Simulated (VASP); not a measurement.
# Which face does Cu expose?

How do surface energy, work function and relaxation of Cu depend on the face?

Method: PBEsol; plane waves and PAW (Cu), in VASP 6.6.1.

## (1) Set-up

It takes space group Fm-3m (No. 225, cubic). The conventional cell has a = 3.610 Å, b = 3.610 Å, c = 3.610 Å, α = 90.00°, β = 90.00°, γ = 90.00°. Nearest to Cu lie 12 Cu at 2.55 Å.

## (2) The bulk reference, job relaxation, k-mesh 18×18×18

The bulk crystal is relaxed first, so that the slabs are cut at this functional's lattice.

INCAR

```
SYSTEM = Cu
PREC = Accurate
ENCUT = 430
EDIFF = 1E-06
NELM = 120
ISMEAR = 1
SIGMA = 0.15
LREAL = .FALSE.
ALGO = Normal
GGA = PS
NBANDS = 11
LASPH = .TRUE.
LORBIT = 11
LWAVE = .FALSE.
LCHARG = .FALSE.
KPAR = 4
IBRION = 2
NSW = 30
ISIF = 3
EDIFFG = -0.01
POTIM = 0.4
```

POSCAR

```
Cu
1.0
    0.0000000000      1.8050000000      1.8050000000
    1.8050000000      0.0000000000      1.8050000000
    1.8050000000      1.8050000000      0.0000000000
Cu
1
Direct
    0.0000000000      0.0000000000      0.0000000000
```

KPOINTS

```
Automatic mesh
0
Gamma
18 18 18
0 0 0
```

Potentials, in the order of the species: Cu (PBE family, release 64).

Started as:

```sh
mpirun -np 4 vasp_std
```

Log:

```text
[banner, memory and clock lines left out]
running    4 mpi-ranks, on    1 nodes
 distrk:  each k-point on    1 cores,    4 groups
 distr:  one band on    1 cores,    1 groups

 POSCAR found type information on POSCAR Cu
 POSCAR found :  1 types and       1 ions
|                                                                             |
|               ----> ADVICE to this user running VASP <----                  |
|                                                                             |
|     You enforced a specific xc type in the INCAR file but a different       |
|     [... a line on the potential file left out ...]
|     I HOPE YOU KNOW WHAT YOU ARE DOING!                                     |
|                                                                             |

 LDA part: xc-table for (Slater+PW92), standard interpolation
 POSCAR, INCAR and KPOINTS ok, starting setup
 FFT: planning ... GRIDC
 FFT: planning ... GRID_SOFT
 FFT: planning ... GRID
 WAVECAR not read
 entering main loop
       N       E                     dE             d eps       ncg     rms          rms(c)
DAV:   1     0.359423637850E+02    0.35942E+02   -0.49453E+03  4706   0.146E+03
DAV:   2    -0.450410311771E+01   -0.40446E+02   -0.37502E+02  4400   0.188E+02
DAV:   3    -0.537909754271E+01   -0.87499E+00   -0.87267E+00  4902   0.349E+01
DAV:   4    -0.538450964152E+01   -0.54121E-02   -0.54116E-02  4764   0.239E+00
DAV:   5    -0.538456516253E+01   -0.55521E-04   -0.55520E-04  4925   0.245E-01    0.837E+00
DAV:   6    -0.476727603803E+01    0.61729E+00   -0.18431E+01  4975   0.856E+01    0.438E+00
DAV:   7    -0.431426872378E+01    0.45301E+00   -0.28634E+00  4970   0.336E+01    0.531E-01
DAV:   8    -0.430336017817E+01    0.10909E-01   -0.73499E-03  5056   0.163E+00    0.356E-01
DAV:   9    -0.430111239460E+01    0.22478E-02   -0.13525E-02  5018   0.210E+00    0.294E-02
DAV:  10    -0.430111441558E+01   -0.20210E-05   -0.69191E-05  6277   0.152E-01    0.452E-03
DAV:  11    -0.430111585103E+01   -0.14355E-05   -0.67519E-07  3102   0.914E-03    0.832E-04
DAV:  12    -0.430111580302E+01    0.48011E-07   -0.11618E-07  2451   0.638E-03
   1 F= -.43011158E+01 E0= -.43011443E+01  d E =-.430112E+01
 curvature:   0.00 expect dE= 0.000E+00 dE for cont linesearch  0.000E+00
 trial: gam= 0.00000 g(F)=  0.113E-62 g(S)=  0.220E-01 ort = 0.000E+00 (trialstep = 0.100E+01)
 search vector abs. value=  0.220E-01
 bond charge predicted
       N       E                     dE             d eps       ncg     rms          rms(c)
DAV:   1    -0.494819789225E+01   -0.64708E+00   -0.10279E+01  5013   0.681E+01    0.676E+00
DAV:   2    -0.455164915421E+01    0.39655E+00   -0.94020E+00  4914   0.611E+01    0.283E+00
DAV:   3    -0.432337437604E+01    0.22827E+00   -0.14170E+00  4911   0.239E+01    0.832E-01
DAV:   4    -0.430929685566E+01    0.14078E-01   -0.10587E-02  4756   0.134E+00    0.119E-01
DAV:   5    -0.430878300409E+01    0.51385E-03   -0.35721E-03  4994   0.121E+00    0.385E-02
DAV:   6    -0.430876110909E+01    0.21895E-04   -0.75820E-05  5958   0.154E-01    0.409E-03
DAV:   7    -0.430876017251E+01    0.93658E-06   -0.87516E-07  2890   0.137E-02
   2 F= -.43087602E+01 E0= -.43087472E+01  d E =-.764437E-02
 trial-energy change:   -0.007644  1 .order   -0.007207   -0.021986    0.007571
 step:   0.7600(harm=  0.7438)  dis= 0.00000  next Energy=    -4.309663 (dE=-0.855E-02)
 bond charge predicted
       N       E                     dE             d eps       ncg     rms          rms(c)
DAV:   1    -0.434516965077E+01   -0.36409E-01   -0.60748E-01  5016   0.177E+01    0.154E+00
DAV:   2    -0.432090374483E+01    0.24266E-01   -0.46237E-01  4911   0.133E+01    0.598E-01
DAV:   3    -0.431068413771E+01    0.10220E-01   -0.71935E-02  4908   0.542E+00    0.227E-01
DAV:   4    -0.430968110071E+01    0.10030E-02   -0.16505E-03  5277   0.485E-01    0.196E-02
DAV:   5    -0.430967946711E+01    0.16336E-05   -0.30183E-05  5470   0.101E-01    0.725E-03
DAV:   6    -0.430967958919E+01   -0.12208E-06   -0.17142E-06  2859   0.208E-02
   3 F= -.43096796E+01 E0= -.43096744E+01  d E =-.856379E-02
 curvature:  -0.37 expect dE=-0.130E-07 dE for cont linesearch -0.130E-07
 trial: gam=-0.00126 g(F)=  0.733E-65 g(S)=  0.352E-07 ort = 0.278E-04 (trialstep = 0.952E+00)
 search vector abs. value=  0.100E-09
 reached required accuracy - stopping structural energy minimisation
```

Run time: 6.2 s. Hardware: 4 MPI ranks of Intel Xeon 6975P-C (Granite Rapids), shared host; peak memory 0.52 GiB.

Lines that name or quote the potential files are left out of all logs, and their timing lines are given in words.

OUTCAR, selected parts (step 2):

```text
ion  position               nearest neighbor table
   1  0.000  0.000  0.000-

  LATTYP: Found a face centered cubic cell.
 ALAT       =     3.6100000000

 Subroutine GETGRP returns: Found 48 space group operations
 (whereof 48 operations were pure point group operations)

The static configuration has the point symmetry O_h .

 Found    195 irreducible k-points:

   k-points           NKPTS =    195   k-points in BZ     NKDIM =    195   number of bands    NBANDS=     11

   dimension x,y,z NGX =    18 NGY =   18 NGZ =   18
   dimension x,y,z NGXF=    36 NGYF=   36 NGZF=   36

   ENCUT  =  430.0 eV  31.60 Ry    5.62 a.u.   4.32  4.32  4.32*2*pi/ulx,y,z

   NELECT =      11.0000    total number of electrons

 k-points in reciprocal lattice and weights: Automatic mesh
   0.00000000  0.00000000  0.00000000       0.000
   0.05555556  0.00000000  0.00000000       0.001
   0.11111111  0.00000000  0.00000000       0.001
   0.16666667  0.00000000  0.00000000       0.001
   0.22222222  0.00000000  0.00000000       0.001
   0.27777778  0.00000000  0.00000000       0.001
   0.33333333  0.00000000  0.00000000       0.001
   0.38888889  0.00000000  0.00000000       0.001
   0.44444444  0.00000000  0.00000000       0.001
[...]
-0.27777778  0.44444444  0.22222222       0.004
  -0.27777778  0.50000000  0.22222222       0.002

 average (electrostatic) potential at core
       1 -63.1308

 E-fermi :   7.8988

 k-point     1 :       0.0000    0.0000    0.0000
  band No.  band energies     occupation
    ...
      2       4.7841      2.00000
      3       4.7841      2.00000
      4       4.7841      2.00000
      5       5.6737      2.00000
      6       5.6737      2.00000
      7      30.8649      0.00000
      8      33.8120      0.00000
      9      33.8120      0.00000
     10      33.8120      0.00000
     11      36.3313      0.00000

 k-point     2 :       0.0556    0.0000    0.0000
  band No.  band energies     occupation
    ...
      2       4.7582      2.00000
      3       4.8071      2.00000
      4       4.8071      2.00000
      5       5.6645      2.00000
      6       5.6645      2.00000
      7      30.2697      0.00000
      8      32.3634      0.00000
      9      33.4413      0.00000
     10      33.4413      0.00000
     11      36.8607      0.00000

 k-point     3 :       0.1111    0.0000    0.0000
  band No.  band energies     occupation
    ...
      2       4.6878      2.00000
      3       4.8668      2.00000
      4       4.8668      2.00000
      5       5.6457      2.00000
      6       5.6457      2.00000
      7      27.9026      0.00000
      8      31.6623      0.00000
      9      32.7648      0.00000
     10      32.7648      0.00000
     11      37.9498      0.00000

  Total       -0.0005510     -0.0005510     -0.0005510     -0.0000000     -0.0000000      0.0000000
  in kB       -0.0780185     -0.0780185     -0.0780185     -0.0000000     -0.0000000      0.0000000
  external PRESSURE =      -0.0780185 kB  Pullay stress =       0.0000000 kB

  energy-cutoff  :      430.00
  volume of cell :       11.32
      direct lattice vectors                 reciprocal lattice vectors
    -0.000000000  1.781928426  1.781928426    -0.280594884  0.280594884  0.280594884
     1.781928426  0.000000000  1.781928426     0.280594884 -0.280594884  0.280594884
     1.781928426  1.781928426 -0.000000000     0.280594884  0.280594884 -0.280594884

 POSITION                                       TOTAL-FORCE (eV/Angst)
 -----------------------------------------------------------------------------------
      0.00000      0.00000      0.00000         0.000000      0.000000      0.000000
 -----------------------------------------------------------------------------------
    total drift:                                0.000000     -0.000000      0.000000

  FREE ENERGIE OF THE ION-ELECTRON SYSTEM (eV)
  ---------------------------------------------------
  free  energy   TOTEN  =        -4.3096795892 eV

  energy  without entropy=       -4.3096640464  energy(sigma->0) =       -4.30967441

 reached required accuracy - stopping structural energy minimisation

 total charge
# of ion       s       p       d       tot
------------------------------------------
    1        0.466   0.416   9.173  10.055

[... 3 further parts left out ...]
```

CONTCAR:

```
Cu
   1.00000000000000
    -0.0000000000000000    1.7819284261969468    1.7819284261969468
     1.7819284261969468    0.0000000000000000    1.7819284261969468
     1.7819284261969468    1.7819284261969468   -0.0000000000000000
  Cu
     1
Direct
     0.0000000000000000    0.0000000000000000    0.0000000000000000
```

This run has no spin polarisation. Its electron count is odd, so without a moment it is a metal by construction. The PAW data sets were made with PBE, which is usual practice but a small mismatch for other functionals. The run keeps the 48 symmetry operations of its start, so it cannot find a distortion of lower symmetry.

Relaxation path:

```
step  energy less that of the first step (eV)  largest force (eV/Å)  pressure (GPa)  volume (Å³)
   1                                   0.0000                0.0000           -5.94        11.76
   2                                  -0.0076                0.0000            2.15        11.18
   3                                  -0.0086                0.0000           -0.01        11.32
```

```
conventional cell, symmetrised  before  after  change
                         a (Å)   3.610  3.564  -1.3 %
                         b (Å)   3.610  3.564  -1.3 %
                         c (Å)   3.610  3.564  -1.3 %
              volume (Å³/atom)   11.76  11.32  -3.8 %
```

The relaxed structure:

```xyz
1
Lattice="0.0000 1.7819 1.7819 1.7819 0.0000 1.7819 1.7819 1.7819 0.0000" Properties=species:S:1:pos:R:3 pbc="T T T"
Cu    0.0000    0.0000    0.0000
```

Numbers from this step:

| Item | Value |
| --- | --- |
| electronic cycles | 25 |
| electrons | 11 |
| free energy (TOTEN) | -4.310 eV |
| Fermi energy | 7.899 eV |
| metallic | yes |

The run ended after 3 ionic steps, 0.009 eV below its first step, once forces and stress met EDIFFG = -0.01.

Energy at zero smearing: -4.30967 eV.

## (3) The bulk reference, job self-consistent run, k-mesh 22×22×22

INCAR

```
SYSTEM = Cu
PREC = Normal
ENCUT = 330
EDIFF = 1E-06
NELM = 120
ISMEAR = 1
SIGMA = 0.15
LREAL = .FALSE.
ALGO = Fast
GGA = PS
NBANDS = 11
LASPH = .TRUE.
LORBIT = 11
LWAVE = .FALSE.
LCHARG = .FALSE.
KPAR = 4
```

POSCAR

```
Cu
1.0
    0.0000000000      1.7819284262      1.7819284262
    1.7819284262      0.0000000000      1.7819284262
    1.7819284262      1.7819284262      0.0000000000
Cu
1
Direct
    0.0000000000      0.0000000000      0.0000000000
```

KPOINTS

```
Automatic mesh
0
Gamma
22 22 22
0 0 0
```

Started as:

```sh
mpirun -np 4 vasp_std
```

Log:

```text
[banner, memory and clock lines left out]
running    4 mpi-ranks, on    1 nodes
 distrk:  each k-point on    1 cores,    4 groups
 distr:  one band on    1 cores,    1 groups

 POSCAR found type information on POSCAR Cu
 POSCAR found :  1 types and       1 ions
 [... a notice as in an earlier step ...]

 LDA part: xc-table for (Slater+PW92), standard interpolation
 POSCAR, INCAR and KPOINTS ok, starting setup
 FFT: planning ... GRIDC
 FFT: planning ... GRID_SOFT
 FFT: planning ... GRID
 WAVECAR not read
 entering main loop
       N       E                     dE             d eps       ncg     rms          rms(c)
DAV:   1     0.307736580397E+02    0.30774E+02   -0.41794E+03  8064   0.121E+03
DAV:   2    -0.477004494247E+01   -0.35544E+02   -0.33118E+02  7333   0.171E+02
DAV:   3    -0.540434107822E+01   -0.63430E+00   -0.63169E+00  8317   0.284E+01
DAV:   4    -0.540792127939E+01   -0.35802E-02   -0.35799E-02  8040   0.183E+00
DAV:   5    -0.540795629301E+01   -0.35014E-04   -0.35015E-04  8213   0.186E-01    0.840E+00
RMM:   6    -0.470517758068E+01    0.70278E+00   -0.43065E+00  8865   0.407E+01    0.462E+00
RMM:   7    -0.433122598912E+01    0.37395E+00   -0.65553E-01  8793   0.155E+01    0.107E+00
RMM:   8    -0.431749226424E+01    0.13734E-01   -0.18099E-02  9004   0.141E+00    0.290E-01
RMM:   9    -0.431575400711E+01    0.17383E-02   -0.38435E-03  9175   0.121E+00    0.191E-02
RMM:  10    -0.431579259806E+01   -0.38591E-04   -0.46194E-04  9139   0.306E-01    0.156E-02
WARNING in EDDRMM: call to ZHEGV failed, returncode =   6  3      9
RMM:  11    -0.431579855363E+01   -0.59556E-05   -0.82793E-05  9696   0.113E-01    0.121E-02
RMM:  12    -0.431579883607E+01   -0.28244E-06   -0.13260E-05  9471   0.483E-02    0.226E-03
RMM:  13    -0.431579928477E+01   -0.44871E-06   -0.27291E-06  6661   0.156E-02
   1 F= -.43157993E+01 E0= -.43158870E+01  d E =0.263239E-03
```

It took 2.2 s on 4 MPI ranks; peak memory 0.45 GiB.

OUTCAR, selected parts (step 3):

```text
  LATTYP: Found a face centered cubic cell.
 ALAT       =     3.5638568524

The static configuration has the point symmetry O_h .

 Found    328 irreducible k-points:

   k-points           NKPTS =    328   k-points in BZ     NKDIM =    328   number of bands    NBANDS=     11

   dimension x,y,z NGX =    12 NGY =   12 NGZ =   12
   dimension x,y,z NGXF=    24 NGYF=   24 NGZF=   24

   ENCUT  =  330.0 eV  24.25 Ry    4.92 a.u.   3.73  3.73  3.73*2*pi/ulx,y,z

   NELECT =      11.0000    total number of electrons

 E-fermi :   7.9280

 k-point     1 :       0.0000    0.0000    0.0000
  band No.  band energies     occupation
    ...
      2       4.7857      2.00000
      3       4.7857      2.00000
      4       4.7857      2.00000
      5       5.6748      2.00000
      6       5.6748      2.00000
      7      30.8640      0.00000
      8      33.8088      0.00000
      9      33.8089      0.00000
     10      33.8089      0.00000
     11      36.3279      0.00000

 k-point     2 :       0.0455    0.0000    0.0000
  band No.  band energies     occupation
    ...
      2       4.7681      2.00000
      3       4.8012      2.00000
      4       4.8012      2.00000
      5       5.6684      2.00000
      6       5.6684      2.00000
      7      30.5036      0.00000
      8      32.6454      0.00000
      9      33.5460      0.00000
     10      33.5461      0.00000
     11      36.6982      0.00000

  Total        0.0562947      0.0562947      0.0562947     -0.0000000      0.0000000      0.0000000
  in kB        7.9703451      7.9703451      7.9703451     -0.0000000      0.0000000      0.0000000
  external PRESSURE =       7.9703451 kB  Pullay stress =       0.0000000 kB

  energy-cutoff  :      330.00
  volume of cell :       11.32
      direct lattice vectors                 reciprocal lattice vectors
     0.000000000  1.781928426  1.781928426    -0.280594884  0.280594884  0.280594884
     1.781928426  0.000000000  1.781928426     0.280594884 -0.280594884  0.280594884
     1.781928426  1.781928426  0.000000000     0.280594884  0.280594884 -0.280594884

 POSITION                                       TOTAL-FORCE (eV/Angst)
 -----------------------------------------------------------------------------------
      0.00000      0.00000      0.00000         0.000000     -0.000000     -0.000000
 -----------------------------------------------------------------------------------
    total drift:                               -0.000000     -0.000000     -0.000000

  FREE ENERGIE OF THE ION-ELECTRON SYSTEM (eV)
  ---------------------------------------------------
  free  energy   TOTEN  =        -4.3157992848 eV

  energy  without entropy=       -4.3160625239  energy(sigma->0) =       -4.31588703

 total charge
# of ion       s       p       d       tot
------------------------------------------
    1        0.466   0.418   9.168  10.051

[... 2 parts as in an earlier step ...]

[... 6 further parts left out ...]
```

This step gave:

- electronic cycles: 13
- free energy (TOTEN): -4.316 eV
- energy at zero smearing: -4.316 eV
- Fermi energy: 7.928 eV

Energy at zero smearing: -4.31589 eV.

The run ends at a pressure of 0.80 GPa.

(Continued in part 2 of 5.)

[Lines on the potential files, build, host, timing and source positions are cut from VASP's logs without a mark.]

[Logs are printed without paths, hosts, clocks, repeated set-up lines and the standing remarks that a program may print on its own settings, such as how far it seeks lower states.]

[Hosts, paths, dates, database ids (printed as entryN), source tags and the programs' standing remarks are cut or masked in the printed files.]

[Runs that stopped without an error message from VASP are left out.]

[In band tables of VASP the shares of atoms and orbitals are scaled to a sum of 1 inside the atoms' spheres.]
